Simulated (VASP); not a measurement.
A run of VASP 6.6.1 is set up as follows.

The input POSCAR:

```
Ba2CeCu3O7
1.0
    3.8633615700      0.0000000000      0.0000000000
    0.0000000000      3.9195559500      0.0000000000
    0.0000000000      0.0000000000     11.7747245300
Cu O Ce Ba
3 7 1 2
Direct
    0.0000000000      0.0000000000      0.0000000000
    0.0000000000      0.0000000000      0.3500000000
    0.0000000000      0.0000000000      0.6500000000
    0.0000000000      0.5000000000      0.0000000000
    0.5000000000      0.0000000000      0.3610000000
    0.5000000000      0.0000000000      0.6390000000
    0.0000000000      0.5000000000      0.3570000000
    0.0000000000      0.5000000000      0.6430000000
    0.0000000000      0.0000000000      0.1660000000
    0.0000000000      0.0000000000      0.8340000000
    0.5000000000      0.5000000000      0.5000000000
    0.5000000000      0.5000000000      0.1824000000
    0.5000000000      0.5000000000      0.8176000000
```

INCAR.step1

```
SYSTEM = Ba2CeCu3O7
PREC = Accurate ; ENCUT = 520
ISMEAR = 0 ; SIGMA = 0.0752
LREAL = .FALSE. ; LASPH = .TRUE.
NELM = 100 ; NBANDS = 66
GGA = PE ; ALGO = Normal
EDIFF = 1E-4 ; LWAVE = .TRUE.
LCHARG = .FALSE.
```

Contents of INCAR.step2:

```
SYSTEM = Ba2CeCu3O7
PREC = Accurate ; ENCUT = 520
EDIFF = 1E-7 ; ISMEAR = 0
SIGMA = 0.0752 ; LREAL = .FALSE.
LASPH = .TRUE. ; NELM = 100
ALGO = Normal ; ISIF = 2
LWAVE = .FALSE. ; LCHARG = .FALSE.
METAGGA = R2SCAN ; LMIXTAU = .TRUE.
NBANDS = 66 ; ISTART = 1
```

Contents of KPOINTS:

```
regular mesh
0
G
  5 5 2
  0 0 0
```

Potentials or basis: VASP PAW PBE potentials, release 64 (Cu, O, Ce, Ba_sv).

The run is started by

```console
$ cat potpaw_PBE.64/Cu/POTCAR potpaw_PBE.64/O/POTCAR potpaw_PBE.64/Ce/POTCAR potpaw_PBE.64/Ba_sv/POTCAR > POTCAR
$ cp INCAR.step1 INCAR
$ mpirun -np 1 vasp_std > vasp.out
$ cp INCAR.step2 INCAR
$ mpirun -np 1 vasp_std > vasp.out
```

(1) What does it give for the pressure?

(2) Estimate the band gap on the k mesh.

(3) Estimate the largest force.

Results:

(1) -2.8 GPa.

(2) none (metal or under the smearing width).

(3) 2.199 eV/Å.

Caveat: the PAW data sets were made with another functional, which shifts forces and pressure a little; an odd number of electrons without spin polarisation forces a metal; a magnetic or distorted state may lie lower; the run has no spin polarisation; without U or exact exchange the f levels are misplaced, which can close gaps and shift moments and volumes.

The r2SCAN single point behind this (13 atoms in its input) needed 22 min (wall time) on one MPI rank of Intel Xeon 6975P-C (Granite Rapids). The host was shared with other jobs.
